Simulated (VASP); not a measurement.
OSZICAR of a VASP run on Cu3Au (L1_2):

**OSZICAR**
```
       N       E                     dE             d eps       ncg     rms          rms(c)
DAV:   1     0.363598327705E+03    0.36360E+03   -0.20507E+04  1064   0.271E+03
DAV:   2     0.219964589730E+02   -0.34160E+03   -0.33175E+03  1054   0.489E+02
DAV:   3    -0.240619693777E+02   -0.46058E+02   -0.44542E+02  1138   0.230E+02
DAV:   4    -0.258500030291E+02   -0.17880E+01   -0.17712E+01  1150   0.513E+01
DAV:   5    -0.259107678668E+02   -0.60765E-01   -0.60723E-01  1284   0.860E+00    0.118E+01
DAV:   6    -0.360746394628E+02   -0.10164E+02   -0.28928E+01  1240   0.688E+01    0.470E+00
DAV:   7    -0.382195227804E+02   -0.21449E+01   -0.25281E+00  1594   0.195E+01    0.290E+00
DAV:   8    -0.383938959980E+02   -0.17437E+00   -0.12579E-01  1420   0.724E+00    0.238E+00
DAV:   9    -0.383146477991E+02    0.79248E-01   -0.17165E-01  1460   0.806E+00    0.161E+00
DAV:  10    -0.382722226304E+02    0.42425E-01   -0.18448E-01  1570   0.783E+00    0.175E-01
DAV:  11    -0.382668137824E+02    0.54088E-02   -0.17264E-02  1260   0.169E+00    0.172E-01
DAV:  12    -0.382671862107E+02   -0.37243E-03   -0.31046E-03  1268   0.107E+00    0.154E-01
DAV:  13    -0.382728427493E+02   -0.56565E-02   -0.49497E-03  1250   0.983E-01    0.769E-02
DAV:  14    -0.382726975737E+02    0.14518E-03   -0.44000E-04  1194   0.207E-01    0.525E-02
DAV:  15    -0.382727878938E+02   -0.90320E-04   -0.48731E-04  1264   0.444E-01    0.106E-02
DAV:  16    -0.382728080357E+02   -0.20142E-04   -0.43480E-05  1278   0.128E-01    0.770E-03
DAV:  17    -0.382728055895E+02    0.24462E-05   -0.28302E-06   688   0.292E-02    0.404E-03
DAV:  18    -0.382728046725E+02    0.91696E-06   -0.95051E-07   568   0.244E-02
   1 F= -.38272805E+02 E0= -.38272075E+02  d E =-.219000E-02
```

### Question
Which electronic solver shows in the log?

### Answer
It is blocked Davidson (ALGO = Normal, or the opening steps of other solvers). The INCAR had ALGO = Normal.

### Question
Can the final energy be trusted as converged?

### Answer
The calculation finished and met its thresholds. It stopped with EDIFF = 1E-6, NELM = 100 (TPSS meta-GGA, plane waves, VASP's PBE PAW potentials (set 64)).

The compound is Cu3Au in the L1_2 structure. The cell was not relaxed at this level. The run is one of a series of settings (GGA removed, LMIXTAU = .TRUE., METAGGA = TPSS against the base run), some of them coarse on purpose.
